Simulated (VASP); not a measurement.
All values below come from PBE GGA, VASP's PBE PAW potentials (set 64) (plane waves; VASP 6.6.1).

A VASP calculation is set up with these files.

**KPOINTS**
```
kpoints
0
Gamma
1 1 1
```

### INCAR
```
SYSTEM  =  Ga107As108
PREC  =  Normal; ENCUT  =  400; LREAL  =  Auto
LASPH  =  .TRUE.; ISYM  =  0
EDIFF  =  1E-6; NELM  =  100; NELMIN  =  4
ALGO  =  Fast; LMAXMIX  =  4
ISMEAR  =  0; SIGMA  =  0.05
GGA  =  PE
ISPIN  =  2; MAGMOM  =  215*0.0047; NUPDOWN  =  1
LWAVE  =  .FALSE.; LCHARG  =  .FALSE.; LORBIT  =  11
LHYPERFINE  =  .TRUE.
```

### POSCAR
```
Ga107As108
1
   17.2833156318     0.0000000000     0.0000000000
    0.0000000000    17.2833156318     0.0000000000
    0.0000000000     0.0000000000    17.2833156318
Ga As
107 108
Direct
  0.6665208610   0.9998049818   0.0001166199
  0.8331085355   0.1665939561   0.9998843369
  0.8332587375   0.9999208710   0.1668344215
  0.3334802776   0.0002538159   0.0002195178
  0.5001964777   0.1671134706   0.0004639815
  0.6666500437   0.3333273014   0.0003229846
  0.8328337673   0.4999956933   0.0005729241
  0.5000085870   0.0000245373   0.1669471847
  0.6666295912   0.1669824079   0.1667587140
  0.8330068736   0.3333513525   0.1667341501
  0.6663827157   0.0000226044   0.3332998151
  0.8327465165   0.1672788049   0.3333764941
  0.8331758125   0.0002381552   0.4998366087
  0.9999805779   0.0000200251   0.9999932708
  0.1668206473   0.1669110076   0.0001936203
  0.3341551741   0.3340566794   0.0011623075
  0.5000007598   0.5000040728   0.0016753998
  0.6660925091   0.6658656251   0.0009933415
  0.8331594056   0.8331269392   0.0001569964
  0.1667983938   0.0001661344   0.1667539340
  0.3341065050   0.1678124947   0.1676347543
  0.5036289885   0.3373014468   0.1706254899
  0.6627476863   0.4961789741   0.1705413757
  0.8321823862   0.6659750796   0.1673530661
  0.3336240142   0.9999316659   0.3333089715
  0.4999256717   0.1683353949   0.3334092728
  0.6625555373   0.3373050933   0.3296897290
  0.8314349929   0.4999602053   0.3333417422
  0.5000160548   0.9999490120   0.4996290099
  0.6658967268   0.1678949382   0.4992506900
  0.8320976521   0.3340657802   0.4992661645
  0.6665225645   0.0001943583   0.6664539222
  0.8332206858   0.1668138289   0.6665193054
  0.8332747372   0.9999954989   0.8333375483
  0.0000981424   0.3334488520   0.0002334992
  0.1671643888   0.4999673600   0.0005220772
  0.3333700872   0.6666068669   0.0003036911
  0.4998396656   0.8329431486   0.0003603050
  0.0001369597   0.1669096464   0.1667749405
  0.1679086998   0.3340281075   0.1673295946
  0.3372195093   0.5035758607   0.1705920540
  0.4966163549   0.6629329766   0.1703237756
  0.6661603342   0.8324761082   0.1673324500
  0.0001040659   0.0001434858   0.3332711357
  0.1671859231   0.1672480216   0.3333628081
  0.3371974998   0.3372743333   0.3371267728
  0.6627784835   0.6627043946   0.3368316983
  0.8329594895   0.8329184521   0.3335461978
  0.1669203933   0.9998662273   0.4998513757
  0.3334213028   0.1670918593   0.4999235609
  0.4963235002   0.3373083483   0.4960688729
  0.6626179423   0.5035748377   0.4959545364
  0.8329107004   0.6665609259   0.4999137673
  0.3334439038   0.9998442353   0.6663496823
  0.4999761494   0.1672708095   0.6660497017
  0.6659032505   0.3340100034   0.6655049417
  0.8327566282   0.4999936195   0.6660938766
  0.5000316244   0.0001410754   0.8331200573
  0.6666412924   0.1668578143   0.8330671129
  0.8331461391   0.3335326528   0.8331592871
  0.9998961335   0.6665670428   0.0002171091
  0.1668690632   0.8334429302   0.9999209035
  0.0000428433   0.5000129276   0.1670596187
  0.1670493803   0.6665877784   0.1668028887
  0.3333903530   0.8330228603   0.1667541151
  0.9999941092   0.3337321256   0.3333012652
  0.1685279088   0.5000150353   0.3333262853
  0.3373714023   0.6628456766   0.3298816465
  0.5001604573   0.8315978509   0.3333364663
  0.9998735992   0.1669296524   0.4998619692
  0.1670422398   0.3334999272   0.4998648373
  0.3372950834   0.4962734160   0.4960672799
  0.5036809713   0.6626757552   0.4959853824
  0.6667127453   0.8329796962   0.5000309785
  0.9999987201   0.0000214967   0.6665671889
  0.1666094885   0.1667617039   0.6665008488
  0.3333191496   0.3333353983   0.6663809762
  0.4999780963   0.4999991384   0.6649312442
  0.6665636699   0.6665774277   0.6663019193
  0.8332680089   0.8334939632   0.6666279865
  0.1667112094   0.0000330712   0.8333005667
  0.3334576089   0.1668776394   0.8334819594
  0.5000141000   0.3336410060   0.8333623556
  0.6663592285   0.4999966966   0.8333426025
  0.8331978170   0.6665788353   0.8333402850
  0.9997943737   0.8330279550   0.1666936074
  0.9999282857   0.6663259499   0.3333394686
  0.1670686969   0.8328386372   0.3332561126
  0.9999852101   0.5000311080   0.4995896789
  0.1678219897   0.6658839778   0.4993137990
  0.3340498720   0.8321645091   0.4993338844
  0.9998724194   0.3334884459   0.6664326195
  0.1671750874   0.4999750149   0.6660781684
  0.3340456787   0.6658658003   0.6654813914
  0.5000519048   0.8327302520   0.6660512719
  0.9999839164   0.1667762411   0.8333472370
  0.1668947425   0.3335128337   0.8334931256
  0.3336115856   0.5000309580   0.8332571496
  0.4999842884   0.6662914581   0.8333748001
  0.6665227971   0.8330754395   0.8334478670
  0.0001843064   0.8330562545   0.4999824702
  0.0001052435   0.6665476722   0.6664115435
  0.1667804534   0.8332222723   0.6665079582
  0.9999725402   0.4999534811   0.8332535469
  0.1668156291   0.6665054260   0.8331365292
  0.3334250549   0.8331516177   0.8330607151
  0.0000371995   0.8333292031   0.8333096509
  0.7500168571   0.0830099694   0.0831251955
  0.9166646747   0.2497447603   0.0831113757
  0.9164926746   0.0838010167   0.2499539487
  0.4167402936   0.0838734601   0.0837809966
  0.5832272492   0.2507472440   0.0841360803
  0.7491936784   0.4167499875   0.0841003610
  0.9163236281   0.5833406143   0.0838893377
  0.5830206500   0.0838266926   0.2502275754
  0.7491166024   0.2508226862   0.2502090912
  0.9161111334   0.4169313251   0.2502414284
  0.7495525691   0.0838142886   0.4166433030
  0.9162891961   0.2505372333   0.4166664662
  0.9166576845   0.0834256400   0.5833139099
  0.0833484766   0.0834145269   0.0833100024
  0.2505127013   0.2503164071   0.0837264832
  0.4169136864   0.4169665499   0.0851417684
  0.5832525679   0.5829924870   0.0850413856
  0.7497528250   0.7497846692   0.0835389835
  0.9166285405   0.9166384301   0.0833026974
  0.2503737929   0.0836978066   0.2500205528
  0.4168907202   0.2519122277   0.2504337286
  0.5742705734   0.4258358717   0.2589927699
  0.7481745453   0.5829811721   0.2501104884
  0.9161895773   0.7495520282   0.2500593211
  0.4167998864   0.0838265273   0.4164270648
  0.5829977420   0.2518423795   0.4163795943
  0.7480303794   0.4168572346   0.4163694744
  0.9160865982   0.5830797897   0.4163698384
  0.5832809827   0.0837839827   0.5828574257
  0.7497009238   0.2502674228   0.5830350660
  0.9162585871   0.4166909805   0.5828149648
  0.7500458083   0.0833673399   0.7499074573
  0.9166321560   0.2500481016   0.7499584555
  0.9166874545   0.0833063693   0.9165997552
  0.0837444485   0.4166896964   0.0838227061
  0.2507882126   0.5831739076   0.0840929961
  0.4167709518   0.7493406377   0.0840263731
  0.5832900578   0.9162543436   0.0836725186
  0.0837099474   0.2505329012   0.2499539589
  0.2518521686   0.4168725449   0.2502748979
  0.4255939919   0.5745881672   0.2587632275
  0.5832788771   0.7482839460   0.2501039076
  0.7499112886   0.9165360357   0.2500580866
  0.0835876750   0.0835902798   0.4168057411
  0.2507747559   0.2508183149   0.4165156663
  0.4255850990   0.4255852888   0.4077156287
  0.5742619111   0.5743590777   0.4075226776
  0.7492214092   0.7492430956   0.4164975642
  0.9167461966   0.9166203482   0.4169634991
  0.2499583848   0.0832943673   0.5833382201
  0.4168197417   0.2508349353   0.5825404216
  0.5830477664   0.4169262331   0.5815144351
  0.7491617702   0.5831371255   0.5824525057
  0.9166206178   0.7500322132   0.5833436289
  0.4164680226   0.0836705894   0.7496219476
  0.5832848442   0.2504464874   0.7495449934
  0.7495086991   0.4166849954   0.7495209377
  0.9164883833   0.5833805351   0.7497037730
  0.5836322189   0.0835191843   0.9166847653
  0.7501465548   0.2498762072   0.9162954690
  0.9165572122   0.4166153597   0.9168065028
  0.0833852290   0.7501713202   0.0831316338
  0.2499699343   0.9169986087   0.0832139487
  0.0838313196   0.5830901838   0.2503394979
  0.2507962750   0.7492163493   0.2501872784
  0.4170236783   0.9161249587   0.2502164162
  0.0838347796   0.4169734558   0.4163224137
  0.2519070832   0.5830610488   0.4164528650
  0.4170095246   0.7482816384   0.4164785493
  0.5832667465   0.9161505467   0.4163963646
  0.0832759367   0.2500518147   0.5833050913
  0.2508187010   0.4168587827   0.5825644262
  0.4169428912   0.5830191650   0.5814683568
  0.5831811398   0.7491833493   0.5824794119
  0.7501466356   0.9170549730   0.5834432690
  0.0832682609   0.0833264267   0.7500082503
  0.2497902707   0.2498462509   0.7502484917
  0.4168541727   0.4168702516   0.7494818681
  0.5830839838   0.5830618878   0.7495050803
  0.7500578113   0.7500968503   0.7500270361
  0.9167206666   0.9167488897   0.7500352396
  0.2499753871   0.0834139562   0.9167290559
  0.4167615789   0.2504199556   0.9171666541
  0.5831204548   0.4169145768   0.9171869967
  0.7498647994   0.5833383457   0.9168011771
  0.9166566552   0.7499802337   0.9166720858
  0.0834008509   0.9164091016   0.2496855550
  0.0837264564   0.7495007440   0.4166559703
  0.2504261198   0.9161848024   0.4166329605
  0.0836923920   0.5833132950   0.5828203900
  0.2502668443   0.7496854830   0.5830719179
  0.4166875591   0.9162344152   0.5828870556
  0.0834721140   0.4166077160   0.7498868276
  0.2504127556   0.5833250584   0.7495078250
  0.4167054624   0.7495040994   0.7495478071
  0.5835003162   0.9163493842   0.7497118302
  0.0833718635   0.2500776976   0.9167095709
  0.2504956881   0.4167004634   0.9171469626
  0.4168454376   0.5830142725   0.9171598208
  0.5832589755   0.7495372744   0.9171261126
  0.7499988194   0.9165818172   0.9166558009
  0.0833901736   0.9166515614   0.5833049624
  0.0833561083   0.7500046593   0.7499263589
  0.2499756744   0.9166522757   0.7499222771
  0.0834080110   0.5833486635   0.9167937095
  0.2499239580   0.7501353903   0.9163569825
  0.4163876737   0.9166997379   0.9165895565
  0.0833166467   0.9167364379   0.9166091787
```

POTCAR, in this order: Ga As (PBE.64 set). Program: vasp_gam. Read from the step before: WAVECAR.

Output of the run:

**OSZICAR**
```
       N       E                     dE             d eps       ncg     rms          rms(c)
DAV:   1    -0.886053432984E+03   -0.88605E+03   -0.26255E-06  1788   0.179E-03    0.131E-03
RMM:   2    -0.886053432866E+03    0.11813E-06   -0.85329E-07  1485   0.806E-04    0.726E-04
RMM:   3    -0.886053432841E+03    0.24331E-07   -0.10164E-07   775   0.344E-04    0.326E-04
RMM:   4    -0.886053432834E+03    0.77489E-08   -0.30971E-08   510   0.285E-04
   1 F= -.88605343E+03 E0= -.88601474E+03  d E =-.773950E-01  mag=     1.0000
```

### OUTCAR
```
------------------------ aborting loop because EDIFF is reached ----------------------------------------
  FORCE on cell =-STRESS in cart. coord.  units (eV):
  Direction    XX          YY          ZZ          XY          YZ          ZX
  --------------------------------------------------------------------------------------
  Total      -12.8634938    -12.5333881    -12.5535471      0.1861772     -0.0272994     -0.0750678
  in kB       -3.9919798     -3.8895368     -3.8957928      0.0577771     -0.0084719     -0.0232961
  external PRESSURE =      -3.9257698 kB  Pullay stress =       0.0000000 kB
  volume of cell :     5162.75
      direct lattice vectors                 reciprocal lattice vectors
    17.283315632  0.000000000  0.000000000     0.057859269  0.000000000  0.000000000
     0.000000000 17.283315632  0.000000000     0.000000000  0.057859269  0.000000000
     0.000000000  0.000000000 17.283315632     0.000000000  0.000000000  0.057859269
 POSITION                                       TOTAL-FORCE (eV/Angst)
 -----------------------------------------------------------------------------------
     11.51969     17.27995      0.00202        -0.003433     -0.007773      0.004061
     14.39888      2.87930     17.28132         0.006897     -0.001132      0.015146
     14.40147     17.28195      2.88345        -0.006654      0.005378      0.007071
      5.76364      0.00439      0.00379         0.003236     -0.000008     -0.003398
      8.64505      2.88827      0.00802        -0.004621      0.004762      0.003359
     11.52192      5.76100      0.00558        -0.005343     -0.002712     -0.005948
     14.39413      8.64158      0.00990        -0.002214      0.000328     -0.002821
      8.64181      0.00042      2.88540        -0.004963     -0.006357     -0.001992
     11.52157      2.88601      2.88214        -0.003628     -0.002821     -0.001610
     14.39712      5.76142      2.88172        -0.007268     -0.001803      0.001314
     11.51730      0.00039      5.76053        -0.001753      0.006080      0.000970
     14.39262      2.89113      5.76185         0.001722      0.005400     -0.002816
     14.40004      0.00412      8.63883        -0.000447     -0.002818      0.000773
     17.28298      0.00035     17.28320         0.000032      0.000526      0.011450
      2.88321      2.88478      0.00335         0.009687      0.001209      0.005880
      5.77531      5.77361      0.02009         0.001326      0.005999     -0.001740
      8.64167      8.64173      0.02896         0.000697     -0.000180      0.000699
     11.51229     11.50837      0.01717        -0.001312     -0.002139     -0.005976
     14.39976     14.39920      0.00271         0.008178      0.008853     -0.007284
      2.88283      0.00287      2.88206         0.011941      0.004117      0.007343
      5.77447      2.90036      2.89728         0.013884      0.000602     -0.001619
      8.70438      5.82969      2.94897         0.005456     -0.001177      0.001513
     11.45448      8.57562      2.94752         0.002053      0.003726      0.002509
     14.38287     11.51026      2.89242        -0.002663     -0.000450      0.004063
      5.76613     17.28213      5.76068         0.009514      0.000901      0.001169
      8.64037      2.90939      5.76242         0.000350     -0.003425     -0.004641
     11.45116      5.82975      5.69813         0.004624     -0.005951     -0.008614
     14.36995      8.64097      5.76125         0.002070      0.002748     -0.002081
      8.64194     17.28243      8.63525         0.000307      0.000066     -0.002400
     11.50890      2.90178      8.62871        -0.002333     -0.003373     -0.003492
     14.38141      5.77376      8.62897         0.001895      0.004020     -0.002148
     11.51972      0.00336     11.51853        -0.004574     -0.000651      0.001440
     14.40082      2.88310     11.51966        -0.006758      0.013651     -0.010551
     14.40175     17.28324     14.40284        -0.009310     -0.001330      0.000570
      0.00170      5.76310      0.00404        -0.001696     -0.000235      0.004209
      2.88915      8.64109      0.00902        -0.001687      0.014117      0.000839
      5.76174     11.52118      0.00525         0.001703      0.000085      0.006936
      8.63889     14.39602      0.00623         0.001781     -0.003075      0.003566
      0.00237      2.88475      2.88242        -0.000782      0.005890     -0.004076
      2.90202      5.77311      2.89201        -0.006166      0.004081      0.008597
      5.82827      8.70346      2.94840         0.000412      0.004672     -0.002797
      8.58318     11.45768      2.94376        -0.010191     -0.006287      0.003809
     11.51346     14.38795      2.89206         0.005326      0.005304      0.004330
      0.00180      0.00248      5.76003         0.002867      0.004960     -0.004720
      2.88953      2.89060      5.76161         0.004629     -0.000903     -0.012340
      5.82789      5.82922      5.82667         0.001198     -0.002978     -0.003778
     11.45501     11.45373      5.82157        -0.000303      0.002346      0.001337
     14.39630     14.39559      5.76478        -0.000633     -0.000709     -0.004479
      2.88494     17.28100      8.63909        -0.000788      0.005560      0.002794
      5.76263      2.88790      8.64034         0.000176      0.002425     -0.005182
      8.57812      5.82981      8.57371        -0.002154     -0.002659      0.005015
     11.45224      8.70344      8.57174         0.000694      0.006508      0.006617
     14.39546     11.52038      8.64017        -0.005373      0.000363     -0.012545
      5.76302     17.28062     11.51673        -0.005022      0.009062      0.010509
      8.64125      2.89099     11.51155        -0.006333     -0.007024      0.005662
     11.50902      5.77280     11.50213        -0.000446      0.004494     -0.001038
     14.39280      8.64155     11.51231        -0.001459      0.000666     -0.009037
      8.64220      0.00244     14.39908         0.002058     -0.005807      0.001608
     11.52177      2.88386     14.39816        -0.006208      0.005024      0.001578
     14.39953      5.76455     14.39975         0.002581      0.000057     -0.002182
     17.28152     11.52049      0.00375        -0.001388     -0.006624      0.008775
      2.88405     14.40466     17.28195         0.007053     -0.007077      0.008950
      0.00074      8.64188      2.88734        -0.002368     -0.003680      0.002208
      2.88717     11.52085      2.88291        -0.000450     -0.007891     -0.011472
      5.76209     14.39740      2.88206        -0.002603     -0.005523      0.003019
     17.28321      5.76800      5.76055        -0.003118     -0.001173     -0.004161
      2.91272      8.64192      5.76098        -0.001186      0.003005     -0.000326
      5.83090     11.45617      5.70145        -0.003675     -0.000924     -0.009371
      8.64443     14.37277      5.76116         0.001685     -0.000015     -0.004083
     17.28113      2.88510      8.63927         0.002995      0.000452      0.004694
      2.88704      5.76398      8.63932         0.004821      0.001144     -0.003842
      5.82958      8.57725      8.57369        -0.000897     -0.000601      0.004188
      8.70528     11.45323      8.57227         0.000194     -0.001577      0.004958
     11.52301     14.39665      8.64219         0.000836      0.004261     -0.001630
     17.28329      0.00037     11.52049         0.000886      0.001404     -0.007907
      2.87956      2.88220     11.51934         0.007600      0.006476     -0.005790
      5.76086      5.76114     11.51727         0.003504     -0.000348     -0.008796
      8.64128      8.64164     11.49222         0.001345     -0.004155      0.006791
     11.52043     11.52067     11.51591        -0.002475     -0.008456     -0.007019
     14.40163     14.40554     11.52154        -0.009029     -0.010062     -0.011209
      2.88132      0.00057     14.40220         0.009279      0.005418      0.000115
      5.76325      2.88420     14.40533         0.003308      0.005196      0.005733
      8.64190      5.76642     14.40326        -0.007311      0.006340     -0.004898
     11.51690      8.64160     14.40292         0.006805     -0.000085     -0.001694
     14.40042     11.52069     14.40288        -0.013805     -0.008545     -0.000574
     17.27976     14.39749      2.88102         0.003661     -0.002428     -0.003376
     17.28208     11.51632      5.76121         0.005445      0.002612     -0.000691
      2.88750     14.39421      5.75977         0.005746     -0.002289      0.005558
     17.28306      8.64220      8.63457        -0.004807     -0.000607     -0.001901
      2.90052     11.50868      8.62980        -0.000506     -0.000071     -0.008661
      5.77349     14.38256      8.63015        -0.002370      0.001140     -0.001605
     17.28111      5.76379     11.51817         0.001626     -0.002094      0.002153
      2.88934      8.64123     11.51204         0.000718      0.001497      0.011398
      5.77342     11.50837     11.50172         0.010311      0.003029      0.000589
      8.64255     14.39234     11.51157        -0.003969      0.000341      0.008488
     17.28304      2.88245     14.40300         0.001873      0.010424      0.000411
...
```
(Selected blocks of OUTCAR.)

The supercell is sampled at Γ alone, which is coarse: total energies, pressure and levels can be off, energies of defects by several tenths of an eV.

The cell is a supercell with a defect, built from GaAs (zinc blende): vac_Ga.
